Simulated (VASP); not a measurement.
Level of theory: RPBE GGA, VASP's PBE PAW potentials (set 64) (plane waves; VASP 6.6.1).

Input for VASP

### INCAR
```
SYSTEM = Lu
PREC = Accurate
ENCUT = 520
EDIFF = 1E-7
NELM = 100
ALGO = Normal
LREAL = .FALSE.
LASPH = .TRUE.
ISMEAR = 0
SIGMA = 0.05
GGA = RP
LMAXMIX = 6
LWAVE = .FALSE.
LCHARG = .FALSE.
LORBIT = 11
ICHARG = 11
```

POSCAR:
```
Lu
1.0
  1.7813159434  -3.0853298097   0.0000000000
  1.7813159434   3.0853298097   0.0000000000
  0.0000000000   0.0000000000   5.5685758281
Lu
2
direct
  0.3333330000   0.6666670000   0.2500000000
  0.6666670000   0.3333330000   0.7500000000
```

**KPOINTS**
```
k-points along high-symmetry lines
10
Line-mode
Reciprocal
  0.000000   0.000000   0.000000 ! GAMMA
 -0.000000   0.500000   0.000000 ! M

 -0.000000   0.500000   0.000000 ! M
 -0.333333   0.666667   0.000000 ! K

 -0.333333   0.666667   0.000000 ! K
  0.000000   0.000000   0.000000 ! GAMMA

  0.000000   0.000000   0.000000 ! GAMMA
  0.000000   0.000000   0.500000 ! A

  0.000000   0.000000   0.500000 ! A
 -0.000000   0.500000   0.500000 ! L

 -0.000000   0.500000   0.500000 ! L
 -0.333333   0.666667   0.500000 ! H

 -0.333333   0.666667   0.500000 ! H
  0.000000   0.000000   0.500000 ! A

 -0.000000   0.500000   0.500000 ! L
 -0.000000   0.500000   0.000000 ! M

 -0.333333   0.666667   0.500000 ! H
 -0.333333   0.666667   0.000000 ! K
```

POTCAR, in this order: Lu_3 (PBE.64 set). Program: vasp_std. Read from the step before: CHGCAR.

The resulting files:

OUTCAR:
```
 ion  position               nearest neighbor table
   1  0.333  0.667  0.250-   2 3.46   2 3.46   2 3.46   2 3.46   2 3.46   2 3.46
   2  0.667  0.333  0.750-   1 3.46   1 3.46   1 3.46   1 3.46   1 3.46   1 3.46
  LATTYP: Found a hexagonal cell.
 ALAT       =     3.5626319660
 C/A-ratio  =     1.5630511042
 Subroutine PRICEL returns:
 Original cell was already a primitive cell.
 Subroutine GETGRP returns: Found 24 space group operations
The static configuration has the point symmetry D_3d.
 The point group associated with its full space group is D_6h.
The dynamic configuration has the point symmetry D_3d.
 Subroutine INISYM returns: Found 24 space group operations
   k-points           NKPTS =     90   k-points in BZ     NKDIM =     90   number of bands    NBANDS=     13
   number of dos      NEDOS =    301   number of ions     NIONS =      2
   total plane-waves  NPLWV =  32928
   dimension x,y,z NGX =    28 NGY =   28 NGZ =   42
   dimension x,y,z NGXF=    56 NGYF=   56 NGZF=   84
   ions per type =               2
   PREC   = accura    normal or accurate (medium, high low for compatibility)
   ISTART =      0    job   : 0-new  1-cont  2-samecut
   ICHARG =     11    charge: 1-file 2-atom 10-const
   ISPIN  =      1    spin polarized calculation?
   LNONCOLLINEAR =      F non collinear calculations
   LSORBIT =      F    spin-orbit coupling
...
```

File OSZICAR:
```
       N       E                     dE             d eps       ncg     rms          rms(c)
DAV:   1     0.447603204828E+02    0.44760E+02   -0.88426E+03  4196   0.150E+03
DAV:   2    -0.602511273566E+01   -0.50785E+02   -0.49507E+02  4006   0.705E+02
DAV:   3    -0.836556472232E+01   -0.23405E+01   -0.22130E+01  4160   0.608E+01
DAV:   4    -0.848279804836E+01   -0.11723E+00   -0.11531E+00  4390   0.107E+01
DAV:   5    -0.848639851718E+01   -0.36005E-02   -0.34749E-02  3994   0.195E+00
DAV:   6    -0.848657111283E+01   -0.17260E-03   -0.17168E-03  4041   0.394E-01
DAV:   7    -0.848657968610E+01   -0.85733E-05   -0.85686E-05  3882   0.756E-02
DAV:   8    -0.848658041616E+01   -0.73006E-06   -0.72996E-06  3247   0.213E-02
DAV:   9    -0.848658048313E+01   -0.66961E-07   -0.67144E-07  2667   0.760E-03
   1 F= -.84865805E+01 E0= -.84843345E+01  d E =-.449188E-02
```

### OUTCAR
```
 val. band max:        2.7620518017   @ k =   0.0000   0.5000   0.4444

 cond. band min:       2.7715309239   @ k =   0.0000   0.3333   0.0000



 k-point     1 :       0.0000    0.0000    0.0000
  band No.  band energies     occupation
      1     -24.4470      2.00000
      2     -24.0921      2.00000
      3     -24.0921      2.00000
      4     -24.0206      2.00000
      5     -24.0206      2.00000
      6     -23.9894      2.00000
      7      -3.1956      2.00000
      8       0.4140      2.00000
      9       3.2214      0.00000
     10       4.9098      0.00000
     11       4.9118      0.00000
     12       5.3203      0.00000
     13       5.6634      0.00000

 k-point     2 :       0.0000    0.0556    0.0000
  band No.  band energies     occupation
      1     -24.4428      2.00000
      2     -24.1003      2.00000
      3     -24.0950      2.00000
      4     -24.0293      2.00000
      5     -24.0217      2.00000
      6     -23.9914      2.00000
      7      -3.1256      2.00000
      8       0.4855      2.00000
      9       3.1754      0.00000
     10       4.6891      0.00000
     11       4.9870      0.00000
     12       5.5181      0.00000
     13       5.6547      0.00000

 k-point     3 :       0.0000    0.1111    0.0000
  band No.  band energies     occupation
      1     -24.4305      2.00000
      2     -24.1239      2.00000
      3     -24.1031      2.00000
      4     -24.0542      2.00000
      5     -24.0250      2.00000
      6     -23.9976      2.00000
      7      -2.9187      2.00000
      8       0.6933      2.00000
      9       3.0474      0.00000
     10       4.2926      0.00000
     11       5.1776      0.00000
     12       5.2421      0.00000
     13       5.8302      0.00000

 k-point     4 :       0.0000    0.1667    0.0000
  band No.  band energies     occupation
      1     -24.4109      2.00000
      2     -24.1601      2.00000
      3     -24.1153      2.00000
      4     -24.0917      2.00000
...
```

The density is held fixed in this step, so its total energy and stress have no physical meaning.

The crystal is elemental Lu in the hcp structure. It was relaxed first. It is a metal: the lines "val. band max" and "cond. band min" don't mark a band gap. The Lu_3 potential keeps the filled 4f shell in the core, so no 4f bands appear among the levels.
